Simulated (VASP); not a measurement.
A 71-atom supercell of GaN (wurtzite) holds N vacancy in charge state -2. It is relaxed twice, with the total moment held at 1 and at 3 μB. Calculation: PBE GGA, VASP's PBE PAW potentials (set 64) (plane waves; VASP). Run with PREC = Normal, LREAL = Auto, ISYM = 0, NELECT = 285.0, EDIFF = 1E-5, 400 eV cut-off, 1×1×1 Γ-centred mesh, Gaussian smearing of 0.050 eV, potentials Ga N.

The cell is charged, with a uniform compensating background. The supercell is sampled at Γ alone, which is coarse: total energies, pressure and levels can be off, energies of defects by several tenths of an eV.

**Question.** Which spin state lies lower, and by how much?

**Answer.** The state with 1 μB lies lower, by 0.83 eV.

The cell is a supercell with a defect, built from GaN (wurtzite).
